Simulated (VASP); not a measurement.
Calculation: PBEsol GGA, VASP's PBE PAW potentials (set 64) (plane waves; VASP 6.6.1).

Input for VASP

### INCAR
```
ALGO = Normal
EDIFF = 1E-7
ENCUT = 400
GGA = PS
ICHARG = 11
ISMEAR = 0
LASPH = T
LCHARG = F
LMAXMIX = 4
LORBIT = 11
LREAL = F
LWAVE = F
NELM = 100
PREC = Accurate
SIGMA = 0.05
SYSTEM = SnSe
```

**POSCAR**
```
SnSe
1
    2.1072097746    -5.7657124951    -0.0000000000
    2.1072097746     5.7657124951     0.0000000000
    0.0000000000     0.0000000000     4.2020275875
Sn Se
2 2
Direct
  0.1229669575   0.8770330425   0.2500000000
  0.8770330425   0.1229669575   0.7500000000
  0.3589071684   0.6410928316   0.2500000000
  0.6410928316   0.3589071684   0.7500000000
```

File KPOINTS:
```
k-points along high-symmetry lines
8
Line-mode
Reciprocal
  0.000000   0.000000   0.000000 ! GAMMA
 -0.500000   0.500000   0.000000 ! Y

 -0.500000   0.500000   0.000000 ! Y
 -0.281412   0.718588   0.000000 ! C_0

  0.281412   0.281412   0.000000 ! SIGMA_0
  0.000000   0.000000   0.000000 ! GAMMA

  0.000000   0.000000   0.000000 ! GAMMA
  0.000000   0.000000   0.500000 ! Z

  0.000000   0.000000   0.500000 ! Z
  0.281412   0.281412   0.500000 ! A_0

 -0.281412   0.718588   0.500000 ! E_0
 -0.500000   0.500000   0.500000 ! T

 -0.500000   0.500000   0.500000 ! T
 -0.500000   0.500000   0.000000 ! Y

  0.000000   0.000000   0.000000 ! GAMMA
  0.000000   0.500000   0.000000 ! S

  0.000000   0.500000   0.000000 ! S
  0.000000   0.500000   0.500000 ! R

  0.000000   0.500000   0.500000 ! R
  0.000000   0.000000   0.500000 ! Z

  0.000000   0.000000   0.500000 ! Z
 -0.500000   0.500000   0.500000 ! T
```

POTCAR, in this order: Sn_d Se (PBE.64 set). Program: vasp_std. Read from the step before: CHGCAR.

The run wrote:

OSZICAR:
```
       N       E                     dE             d eps       ncg     rms          rms(c)
DAV:   1     0.325077387427E+03    0.32508E+03   -0.17567E+04  4272   0.187E+03
DAV:   2     0.222475711873E+02   -0.30283E+03   -0.29940E+03  4488   0.470E+02
DAV:   3    -0.154226447715E+02   -0.37670E+02   -0.37004E+02  5336   0.153E+02
DAV:   4    -0.166579899014E+02   -0.12353E+01   -0.12336E+01  4752   0.315E+01
DAV:   5    -0.166941403419E+02   -0.36150E-01   -0.36147E-01  5840   0.531E+00
DAV:   6    -0.166951815248E+02   -0.10412E-02   -0.10412E-02  5488   0.769E-01
DAV:   7    -0.166952124628E+02   -0.30938E-04   -0.30938E-04  6096   0.108E-01
DAV:   8    -0.166952128418E+02   -0.37901E-06   -0.37863E-06  5544   0.131E-02
DAV:   9    -0.166952128464E+02   -0.45420E-08   -0.49994E-08  3824   0.185E-03
   1 F= -.16695213E+02 E0= -.16695211E+02  d E =-.408589E-05
```

File OUTCAR:
```
 val. band max:        5.8094478543   @ k =   0.2010   0.2010   0.0000

 cond. band min:       6.0543046342   @ k =  -0.4688   0.5312   0.0000



 k-point     1 :       0.0000    0.0000    0.0000
  band No.  band energies     occupation
      1     -15.4798      2.00000
      2     -15.4747      2.00000
      3     -15.4631      2.00000
      4     -15.4602      2.00000
      5     -15.4596      2.00000
      6     -15.4539      2.00000
      7     -15.4285      2.00000
      8     -15.4222      2.00000
      9     -15.4183      2.00000
     10     -15.3859      2.00000
     11      -8.1507      2.00000
     12      -6.5089      2.00000
     13      -0.1092      2.00000
     14       0.2511      2.00000
     15       0.7566      2.00000
     16       2.1688      2.00000
     17       2.6418      2.00000
     18       3.2857      2.00000
     19       4.0727      2.00000
     20       5.1910      2.00000
     21       9.2054      0.00000
     22       9.6240      0.00000
     23       9.9831      0.00000
     24      10.4984      0.00000

 k-point     2 :      -0.0714    0.0714    0.0000
  band No.  band energies     occupation
      1     -15.4795      2.00000
      2     -15.4752      2.00000
      3     -15.4637      2.00000
      4     -15.4596      2.00000
      5     -15.4591      2.00000
      6     -15.4535      2.00000
      7     -15.4287      2.00000
      8     -15.4241      2.00000
      9     -15.4164      2.00000
     10     -15.3865      2.00000
     11      -8.1385      2.00000
     12      -6.5297      2.00000
     13      -0.3621      2.00000
     14       0.5447      2.00000
     15       0.7871      2.00000
     16       2.1852      2.00000
     17       2.5935      2.00000
     18       3.3439      2.00000
     19       4.0446      2.00000
     20       5.1912      2.00000
     21       9.1001      0.00000
     22       9.6828      0.00000
     23       9.9814      0.00000
     24      10.3024      0.00000

...
```

The density is held fixed in this step, so its total energy and stress have no physical meaning. Unless said otherwise, spin-orbit coupling is left out, though it shifts the bands of the heavy elements here.

The structure comes from a computed database's SnSe entry (Cmcm); how it stands against other phases isn't given here. It was relaxed first, which changed the volume by -7 %.
